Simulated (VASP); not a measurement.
A convergence study with VASP on MgSe (rock salt): a few settings are varied, all else stays as given below, so the limit is that of these other settings. The cell's lengths are 1 % over those of the tabulated start and one atom is moved, so it is off equilibrium.

```yaml
crystal:
  lattice:
    - [0.00000, 2.75730, 2.75730]
    - [2.75730, 0.00000, 2.75730]
    - [2.75730, 2.75730, 0.00000]
  atoms:
    - { symbol: Mg, position: [0.00000, 0.00000, 0.00000] }
    - { symbol: Se, position: [0.48901, 0.51099, 0.51099] }
```

Computed with PBE GGA, VASP's PBE PAW potentials (set 64) (plane waves; VASP). The last row used: 550 eV cut-off, 7×7×7 Γ-centred mesh, Gaussian smearing of 0.050 eV, potentials Mg Se.

| setting | E (eV/atom) | pressure (GPa) | largest force (eV/Å) | electronic steps |
|---|---|---|---|---|
| ALGO = Normal, EDIFF = 1E-2 | -3.7427 | -0.01 | 0.123 | 8 |
| ALGO = Normal, EDIFF = 1E-3 | -3.7427 | 0.01 | 0.123 | 8 |
| ALGO = Normal, EDIFF = 1E-4 | -3.7427 | -0.11 | 0.123 | 9 |
| ALGO = Normal, EDIFF = 1E-5 | -3.7427 | -0.27 | 0.123 | 11 |
| ALGO = Normal, EDIFF = 1E-6 | -3.7427 | -0.24 | 0.123 | 12 |
| ALGO = Normal, EDIFF = 1E-7 | -3.7427 | -0.24 | 0.123 | 13 |
| ALGO = Normal, EDIFF = 1E-8 | -3.7427 | -0.24 | 0.123 | 14 |
| ALGO = Normal, EDIFF = 1E-9 | -3.7427 | -0.24 | 0.123 | 16 |
| ALGO = Fast, EDIFF = 1E-2 | -3.7430 | 0.78 | 0.122 | 8 |
| ALGO = Fast, EDIFF = 1E-3 | -3.7427 | -0.21 | 0.123 | 9 |
| ALGO = Fast, EDIFF = 1E-4 | -3.7427 | -0.36 | 0.123 | 10 |
| ALGO = Fast, EDIFF = 1E-5 | -3.7427 | -0.29 | 0.123 | 11 |
| ALGO = Fast, EDIFF = 1E-6 | -3.7427 | -0.26 | 0.123 | 12 |
| ALGO = Fast, EDIFF = 1E-7 | -3.7427 | -0.24 | 0.123 | 14 |
| ALGO = Fast, EDIFF = 1E-8 | -3.7427 | -0.24 | 0.123 | 14 |
| ALGO = Fast, EDIFF = 1E-9 | -3.7427 | -0.24 | 0.123 | 18 |
| ALGO = All, EDIFF = 1E-2 | -3.7425 | -0.28 | 0.124 | 9 |
| ALGO = All, EDIFF = 1E-3 | -3.7427 | -0.24 | 0.124 | 10 |
| ALGO = All, EDIFF = 1E-4 | -3.7427 | -0.24 | 0.123 | 11 |
| ALGO = All, EDIFF = 1E-5 | -3.7427 | -0.24 | 0.123 | 12 |
| ALGO = All, EDIFF = 1E-6 | -3.7427 | -0.24 | 0.123 | 13 |
| ALGO = All, EDIFF = 1E-7 | -3.7427 | -0.24 | 0.123 | 14 |
| ALGO = All, EDIFF = 1E-8 | -3.7427 | -0.24 | 0.123 | 15 |
| ALGO = All, EDIFF = 1E-9 | -3.7427 | -0.24 | 0.123 | 16 |

Left out are rungs that failed or repeat a setting and relaxations that didn't move; long series are thinned to 24 rows.

The compound is MgSe in the rock salt structure. The cell was not relaxed at this level, it is distorted from the ideal structure.
